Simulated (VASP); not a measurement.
OSZICAR of a VASP run on CsBr (CsCl type):

File OSZICAR:
```
       N       E                     dE             d eps       ncg     rms          rms(c)
DAV:   1     0.834348257396E+02    0.83435E+02   -0.53048E+03   480   0.854E+02
DAV:   2    -0.564174858961E+00   -0.83999E+02   -0.79210E+02   716   0.167E+02
DAV:   3    -0.619386411705E+01   -0.56297E+01   -0.56140E+01   592   0.491E+01
DAV:   4    -0.624366442701E+01   -0.49800E-01   -0.49772E-01   556   0.565E+00
DAV:   5    -0.624409308819E+01   -0.42866E-03   -0.42861E-03   604   0.505E-01    0.176E+00
DAV:   6    -0.603212583693E+01    0.21197E+00   -0.32469E-01   528   0.297E+00    0.109E+00
DAV:   7    -0.599683661536E+01    0.35289E-01   -0.17654E-01   600   0.218E+00    0.575E-01
DAV:   8    -0.599960467259E+01   -0.27681E-02   -0.11058E-02   552   0.749E-01    0.887E-02
DAV:   9    -0.599989058844E+01   -0.28592E-03   -0.21853E-03   564   0.289E-01    0.743E-02
DAV:  10    -0.599994628393E+01   -0.55695E-04   -0.13524E-04   556   0.958E-02    0.142E-02
DAV:  11    -0.599995034859E+01   -0.40647E-05   -0.41895E-05   560   0.396E-02    0.447E-03
DAV:  12    -0.599995011807E+01    0.23053E-06   -0.64677E-06   564   0.164E-02
   1 F= -.59999501E+01 E0= -.59994125E+01  d E =-.107531E-02
```

Task: Which electronic solver shows in the log?

Result: It is blocked Davidson (ALGO = Normal, or the opening steps of other solvers). The INCAR had ALGO = Normal.

Task: Can the final energy be trusted as converged?

Result: The run converged. It stopped with EDIFF = 1E-6, NELM = 100 (PBE GGA, plane waves, VASP's PBE PAW potentials (set 64)). The cell is charged, with a uniform compensating background.

The compound is CsBr in the CsCl type structure. The cell was not relaxed at this level. The run is one of a series of settings (NELECT = 15.98 against the base run), some of them coarse on purpose.
